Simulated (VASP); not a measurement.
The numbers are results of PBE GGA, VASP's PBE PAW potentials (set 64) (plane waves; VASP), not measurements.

The input files of a VASP run:

### KPOINTS
```
Automatic mesh
0
Gamma
3 3 3
0 0 0
```

**INCAR**
```
LMAXMIX = 4   # l cut-off of mixed one-centre charges
LCHARG = .False.
ISMEAR = -1
ENCUT = 300   # plane-wave cut-off (eV)
LASPH = .True.
EDIFF = 1E-6
SYSTEM = CsSnI3
SIGMA = 0.01   # width (eV)
NELM = 100
GGA = PE   # PBE
PREC = Accurate
LWAVE = .False.
ISIF = 2
ALGO = Normal   # blocked Davidson
LREAL = .False.
```

**POSCAR**
```
CsSnI3
12.8264240
  0.5000000000   0.0000000000   0.0000000000
  0.0000000000   0.5000000000   0.0000000000
  0.0000000000   0.0000000000   0.5000000000
Cs Sn I
1 1 3
Cart
  0.2500000000   0.2500000000   0.2500000000
  0.0000000000   0.0000000000   0.0000000000
  0.2500000000   0.0000000000   0.0000000000
  0.0000000000   0.2500000000   0.0000000000
  0.0000000000   0.0000000000   0.2500000000
```

POTCAR, in this order: Cs_sv Sn_d I (PBE.64 set). Program: vasp_std.

Output of the run:

File OUTCAR:
```
 ion  position               nearest neighbor table
   1  0.500  0.500  0.500-
   2  0.000  0.000  0.000-   3 3.21   4 3.21   5 3.21   5 3.21   4 3.21   3 3.21
   3  0.500  0.000  0.000-   2 3.21   2 3.21
   4  0.000  0.500  0.000-   2 3.21   2 3.21
   5  0.000  0.000  0.500-   2 3.21   2 3.21
  LATTYP: Found a simple cubic cell.
 ALAT       =     6.4132120000
 Subroutine PRICEL returns:
 Original cell was already a primitive cell.
 Subroutine GETGRP returns: Found 48 space group operations
The static configuration has the point symmetry O_h .
The dynamic configuration has the point symmetry O_h .
 Subroutine INISYM returns: Found 48 space group operations
 Subroutine IBZKPT returns following result:
 Found      4 irreducible k-points:

 Following reciprocal coordinates:
            Coordinates               Weight
  0.000000  0.000000  0.000000      1.000000
  0.333333  0.000000  0.000000      6.000000
  0.333333  0.333333  0.000000     12.000000
  0.333333  0.333333  0.333333      8.000000
   k-points           NKPTS =      4   k-points in BZ     NKDIM =      4   number of bands    NBANDS=     26
   number of dos      NEDOS =    301   number of ions     NIONS =      5
...
```

**OSZICAR**
```
       N       E                     dE             d eps       ncg     rms          rms(c)
DAV:   1     0.285980827505E+03    0.28598E+03   -0.13440E+04   216   0.980E+02
DAV:   2     0.159631716069E+02   -0.27002E+03   -0.26633E+03   280   0.250E+02
DAV:   3    -0.133991034520E+02   -0.29362E+02   -0.29253E+02   222   0.971E+01
DAV:   4    -0.144742644155E+02   -0.10752E+01   -0.10738E+01   304   0.234E+01
DAV:   5    -0.144927812588E+02   -0.18517E-01   -0.18513E-01   256   0.232E+00    0.366E+00
DAV:   6    -0.141675296884E+02    0.32525E+00   -0.58037E-01   236   0.392E+00    0.241E+00
DAV:   7    -0.141369935657E+02    0.30536E-01   -0.33103E-01   246   0.236E+00    0.106E+00
DAV:   8    -0.141425722338E+02   -0.55787E-02   -0.47563E-02   226   0.146E+00    0.258E-01
DAV:   9    -0.141422658851E+02    0.30635E-03   -0.71381E-03   232   0.583E-01    0.105E-01
DAV:  10    -0.141423535661E+02   -0.87681E-04   -0.95327E-04   220   0.172E-01    0.508E-02
DAV:  11    -0.141424315816E+02   -0.78015E-04   -0.39192E-04   248   0.106E-01    0.303E-02
DAV:  12    -0.141424334730E+02   -0.18915E-05   -0.25729E-05   256   0.344E-02    0.202E-02
DAV:  13    -0.141424328677E+02    0.60531E-06   -0.15531E-06   184   0.908E-03
   1 F= -.14142433E+02 E0= -.14142433E+02  d E =-.149972E-13
```

**OUTCAR**
```
------------------------ aborting loop because EDIFF is reached ----------------------------------------
  FORCE on cell =-STRESS in cart. coord.  units (eV):
  Direction    XX          YY          ZZ          XY          YZ          ZX
  --------------------------------------------------------------------------------------
  Total       -1.8934009     -1.8934009     -1.8934009     -0.0000000      0.0000000     -0.0000000
  in kB      -11.5007558    -11.5007558    -11.5007558     -0.0000000      0.0000000     -0.0000000
  external PRESSURE =     -11.5007558 kB  Pullay stress =       0.0000000 kB
  volume of cell :      263.77
      direct lattice vectors                 reciprocal lattice vectors
     6.413212000  0.000000000  0.000000000     0.155928106  0.000000000  0.000000000
     0.000000000  6.413212000  0.000000000     0.000000000  0.155928106  0.000000000
     0.000000000  0.000000000  6.413212000     0.000000000  0.000000000  0.155928106
 POSITION                                       TOTAL-FORCE (eV/Angst)
 -----------------------------------------------------------------------------------
      3.20661      3.20661      3.20661         0.000000      0.000000      0.000000
      0.00000      0.00000      0.00000         0.000000      0.000000      0.000000
      3.20661      0.00000      0.00000         0.000000      0.000000      0.000000
      0.00000      3.20661      0.00000         0.000000      0.000000      0.000000
      0.00000      0.00000      3.20661         0.000000      0.000000      0.000000
 -----------------------------------------------------------------------------------
    total drift:                               -0.000000      0.000000     -0.000000
  FREE ENERGIE OF THE ION-ELECTRON SYSTEM (eV)
  ---------------------------------------------------
  free  energy   TOTEN  =       -14.1424328677 eV

  energy  without entropy=      -14.1424328677  energy(sigma->0) =      -14.14243287
```
(Selected blocks of OUTCAR.)

OUTCAR:
```
 val. band max:        0.4937246321   @ k =   0.3333   0.3333   0.3333

 cond. band min:       3.5092001379   @ k =   0.3333   0.3333   0.3333


 Fermi energy:         0.7951333999

 k-point     1 :       0.0000    0.0000    0.0000
  band No.  band energies     occupation
      1     -20.2117      2.00000
      2     -20.0027      2.00000
      3     -20.0027      2.00000
      4     -19.9927      2.00000
      5     -19.9927      2.00000
      6     -19.9927      2.00000
      7     -10.7727      2.00000
      8     -10.2398      2.00000
      9     -10.2398      2.00000
     10      -6.9883      2.00000
     11      -6.9883      2.00000
     12      -6.9883      2.00000
     13      -4.1907      2.00000
     14      -2.1382      2.00000
     15      -2.1382      2.00000
     16      -2.1382      2.00000
     17      -0.0201      2.00000
     18      -0.0201      2.00000
     19      -0.0201      2.00000
     20       0.0908      2.00000
     21       0.0908      2.00000
     22       0.0908      2.00000
     23       4.3354      0.00000
     24       5.4331      0.00000
     25       5.4331      0.00000
     26       5.7871      0.00000

 k-point     2 :       0.3333    0.0000    0.0000
  band No.  band energies     occupation
      1     -20.2115      2.00000
      2     -20.0026      2.00000
      3     -20.0020      2.00000
      4     -19.9927      2.00000
      5     -19.9927      2.00000
      6     -19.9927      2.00000
      7     -10.6733      2.00000
      8     -10.3469      2.00000
      9     -10.2383      2.00000
     10      -6.9856      2.00000
     11      -6.9856      2.00000
     12      -6.9810      2.00000
     13      -4.7352      2.00000
     14      -2.0631      2.00000
     15      -2.0631      2.00000
     16      -0.9336      2.00000
     17      -0.1650      2.00000
     18      -0.1650      2.00000
     19      -0.1135      2.00000
     20       0.0194      2.00000
     21       0.0194      2.00000
     22       0.1625      2.00000
...
```

At this cut-off the stress carries a Pulay error, which pulls relaxed volumes low. Unless said otherwise, spin-orbit coupling is left out, though it shifts the bands of the heavy elements here.

The structure comes from a computed database's CsSnI3 entry; how it stands against other phases isn't given here. The cell is the cubic perovskite and was not relaxed at this level; the negative pressure means that it would shrink.

The 3×3×3 mesh misses the zone corner R (0.5, 0.5, 0.5), where cubic CsSnI3 has both its band edges. The band maximum and minimum printed above are only those of the mesh, and the gap between them is far too large.
